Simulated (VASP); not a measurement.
Level of theory: PBE GGA, VASP's PBE PAW potentials (set 64) (plane waves; VASP).

The input files of a VASP run:

### KPOINTS
```
Automatic mesh
0
Gamma
7 4 1
0 0 0
```

File POSCAR:
```
Ba(211) slab
58.7755360
  0.0740726329   0.0000000000   0.0000000000
  0.0000000000   0.1209600885   0.0000000000
  0.0000000000   0.0000000000   0.5000000011
Ba
7
direct
  0.4588567403   0.5000000000   0.2933879353
  0.8866267594   0.0000000000   0.3603760057
  0.1548461662   0.5000000000   0.4302467221
  0.5000000000   0.0000000000   0.5000000000
  0.8451538338   0.5000000000   0.5697532779
  0.1133732406   0.0000000000   0.6396239943
  0.5411432597   0.5000000000   0.7066120647
```

INCAR:
```
ALGO=Normal
DIPOL=0.5 0.5 0.5
EDIFF=1E-6
ENCUT=400
GGA=PE
IDIPOL=3
ISMEAR=1
LASPH=.True.
LCHARG=.False.
LDIPOL=.True.
LMAXMIX=4
LORBIT=11
LREAL=.False.
LVHAR=.True.
LWAVE=.False.
NELM=100
NELMIN=4
PREC=Normal
SIGMA=0.1
SYSTEM=Ba(211) slab
```

POTCAR, in this order: Ba_sv (PBE.64 set). Program: vasp_std. Read from the step before: WAVECAR.

Unless said otherwise, spin-orbit coupling is left out, though it shifts the bands of the heavy elements here.

What does the run give for the energy per atom (σ→0), band gap (on the k-mesh)?

```
Property                                                    Result
------------------------  ----------------------------------------
energy per atom (σ→0)                               -1.701 eV/atom
band gap (on the k-mesh)  none (metal, semimetal or under 0.01 eV)
```

**OSZICAR**
```
       N       E                     dE             d eps       ncg     rms          rms(c)
DAV:   1    -0.119089850805E+02   -0.11909E+02   -0.61064E-04  1304   0.355E-02    0.254E-02
DAV:   2    -0.119091787427E+02   -0.19366E-03   -0.38946E-03  1304   0.969E-02    0.474E-02
DAV:   3    -0.119088756900E+02    0.30305E-03   -0.14597E-03  1296   0.652E-02    0.345E-03
DAV:   4    -0.119088813348E+02   -0.56448E-05   -0.76504E-05  1280   0.132E-02    0.156E-03
DAV:   5    -0.119088809464E+02    0.38845E-06   -0.33200E-06   944   0.332E-03
   1 F= -.11908881E+02 E0= -.11908619E+02  d E =-.785809E-03
```

The cell is a thin slab with vacuum, built from Ba (bcc): (211) face.
